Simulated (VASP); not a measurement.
These are PBE GGA, VASP's PBE PAW potentials (set 64) (plane waves; VASP 6.6.1) values and carry that method's errors.

VASP ran on this input.

INCAR:
```
SYSTEM = TiTe2
PREC = Accurate
ENCUT = 300
EDIFF = 1E-6
NELM = 100
ALGO = Normal
LREAL = .FALSE.
LASPH = .TRUE.
ISMEAR = 0
SIGMA = 0.2
GGA = PE
LMAXMIX = 4
LWAVE = .FALSE.
LCHARG = .FALSE.
ISIF = 2
```

**POSCAR**
```
TiTe2
1
    3.8438700000     0.0000000000     0.0000000000
   -1.9219360000     3.3288890000     0.0000000000
    0.0000000000     0.0000000000    17.1706300000
Ti Te
1 2
Direct
  0.0000000000   0.0000000000   0.5000000000
  0.3333330000   0.6666670000   0.5923270000
  0.6666670000   0.3333330000   0.4076730000
```

KPOINTS:
```
Automatic
0
Gamma
5 5 1
```

POTCAR, in this order: Ti_sv Te (PBE.64 set). Program: vasp_std.

The run wrote:

### OSZICAR
```
       N       E                     dE             d eps       ncg     rms          rms(c)
DAV:   1     0.116054504683E+03    0.11605E+03   -0.91065E+03   200   0.812E+02
DAV:   2    -0.381147342608E+01   -0.11987E+03   -0.11923E+03   208   0.228E+02
DAV:   3    -0.176053117188E+02   -0.13794E+02   -0.13717E+02   312   0.654E+01
DAV:   4    -0.183093112971E+02   -0.70400E+00   -0.70285E+00   208   0.145E+01
DAV:   5    -0.183722439948E+02   -0.62933E-01   -0.62929E-01   280   0.323E+00    0.121E+01
DAV:   6    -0.183141643564E+02    0.58080E-01   -0.50330E+01   232   0.442E+01    0.156E+01
DAV:   7    -0.164537746721E+02    0.18604E+01   -0.41982E+01   232   0.388E+01    0.592E+00
DAV:   8    -0.160766487035E+02    0.37713E+00   -0.17748E+00   200   0.973E+00    0.223E+00
DAV:   9    -0.160562435850E+02    0.20405E-01   -0.88714E-01   224   0.610E+00    0.151E+00
DAV:  10    -0.160390237005E+02    0.17220E-01   -0.26906E-01   200   0.391E+00    0.700E-01
DAV:  11    -0.160369426404E+02    0.20811E-02   -0.31727E-02   192   0.138E+00    0.194E-01
DAV:  12    -0.160367709699E+02    0.17167E-03   -0.26908E-03   192   0.393E-01    0.150E-01
DAV:  13    -0.160365941631E+02    0.17681E-03   -0.23384E-03   208   0.220E-01    0.884E-02
DAV:  14    -0.160364637598E+02    0.13040E-03   -0.44252E-04   200   0.154E-01    0.412E-02
DAV:  15    -0.160364847238E+02   -0.20964E-04   -0.76066E-05   224   0.415E-02    0.276E-02
DAV:  16    -0.160365339165E+02   -0.49193E-04   -0.15132E-04   208   0.765E-02    0.353E-02
DAV:  17    -0.160365753324E+02   -0.41416E-04   -0.64023E-06   192   0.168E-02    0.213E-02
DAV:  18    -0.160366364489E+02   -0.61117E-04   -0.22512E-05   208   0.288E-02    0.719E-03
DAV:  19    -0.160366629008E+02   -0.26452E-04   -0.13816E-06   136   0.803E-03    0.901E-03
DAV:  20    -0.160366899387E+02   -0.27038E-04   -0.12907E-06   144   0.394E-03    0.516E-03
DAV:  21    -0.160366931507E+02   -0.32120E-05   -0.25177E-07   112   0.328E-03    0.266E-03
DAV:  22    -0.160366949540E+02   -0.18033E-05   -0.28800E-07   112   0.330E-03    0.538E-04
DAV:  23    -0.160366952861E+02   -0.33213E-06   -0.48983E-08    80   0.127E-03
   1 F= -.16036695E+02 E0= -.16022780E+02  d E =-.278304E-01
```

### OUTCAR
```
------------------------ aborting loop because EDIFF is reached ----------------------------------------
  FORCE on cell =-STRESS in cart. coord.  units (eV):
  Direction    XX          YY          ZZ          XY          YZ          ZX
  --------------------------------------------------------------------------------------
  Total        0.8350349      0.8350349      3.2639079     -0.0000003      0.0000000     -0.0000000
  in kB        6.0892106      6.0892104     23.8009470     -0.0000018      0.0000000     -0.0000000
  external PRESSURE =      11.9931227 kB  Pullay stress =       0.0000000 kB
  volume of cell :      219.71
      direct lattice vectors                 reciprocal lattice vectors
     3.843870000  0.000000000  0.000000000     0.260154480  0.150200340  0.000000000
    -1.921936000  3.328889000  0.000000000     0.000000000  0.300400524  0.000000000
     0.000000000  0.000000000 17.170630000     0.000000000  0.000000000  0.058238981
 POSITION                                       TOTAL-FORCE (eV/Angst)
 -----------------------------------------------------------------------------------
      0.00000      0.00000      8.58531        -0.000000      0.000000      0.000000
     -0.00000      2.21926     10.17063         0.000000      0.000000      1.055966
      1.92194      1.10963      7.00000        -0.000000     -0.000000     -1.055966
 -----------------------------------------------------------------------------------
    total drift:                                0.000000      0.000000      0.000000
  FREE ENERGIE OF THE ION-ELECTRON SYSTEM (eV)
  ---------------------------------------------------
  free  energy   TOTEN  =       -16.0366952861 eV

  energy  without entropy=      -16.0088648446  energy(sigma->0) =      -16.02278007
```
(Selected blocks of OUTCAR.)

OUTCAR:
```
 val. band max:       -1.1894763553   @ k =   0.2000   0.0000   0.0000

 cond. band min:      -0.6463114062   @ k =   0.4000   0.0000   0.0000


 Fermi energy:        -0.7159211857

 k-point     1 :       0.0000    0.0000    0.0000
  band No.  band energies     occupation
      1     -58.2296      2.00000
      2     -34.5064      2.00000
      3     -34.5064      2.00000
      4     -34.4992      2.00000
      5     -12.7776      2.00000
      6     -11.6235      2.00000
      7      -4.7878      2.00000
      8      -2.7306      2.00000
      9      -2.7306      2.00000
     10      -1.6252      2.00000
     11      -0.4498      0.05987
     12      -0.4498      0.05987
     13       0.0264      0.00000
     14       0.1182      0.00000
     15       0.1182      0.00000
     16       2.8195      0.00000

 k-point     2 :       0.2000    0.0000    0.0000
  band No.  band energies     occupation
      1     -58.2286      2.00000
      2     -34.5191      2.00000
      3     -34.5091      2.00000
      4     -34.4961      2.00000
      5     -12.3770      2.00000
      6     -11.4292      2.00000
      7      -4.3576      2.00000
      8      -3.7074      2.00000
      9      -2.6515      2.00000
     10      -2.4782      2.00000
     11      -1.3043      1.99997
     12      -1.1895      1.99919
     13      -0.3988      0.02496
     14       0.5813      0.00000
     15       0.6083      0.00000
     16       1.6233      0.00000

 k-point     3 :       0.4000    0.0000    0.0000
  band No.  band energies     occupation
      1     -58.2271      2.00000
      2     -34.5400      2.00000
      3     -34.5136      2.00000
      4     -34.4911      2.00000
      5     -11.4881      2.00000
      6     -11.1224      2.00000
      7      -5.1702      2.00000
      8      -4.4085      2.00000
      9      -3.1787      2.00000
     10      -2.6962      2.00000
     11      -2.0690      2.00000
     12      -1.7449      2.00000
     13      -0.6463      0.62257
...
```

At this cut-off the stress carries a Pulay error, which pulls relaxed volumes low. The cell holds a wide vacuum, so values per volume refer to the whole cell. Unless said otherwise, spin-orbit coupling is left out, though it shifts the bands of the heavy elements here.

The cell is a sheet with vacuum, built from a generated structure and not relaxed.

The printed "val. band max" and "cond. band min" don't bound a gap. With 24 electrons, 12 bands would be full in an insulator, but bands 11 and 12 at Γ (-0.4498 eV) lie above band 13 at k-point 3 (-0.6463 eV). The bands overlap and the sheet is metallic in this run.
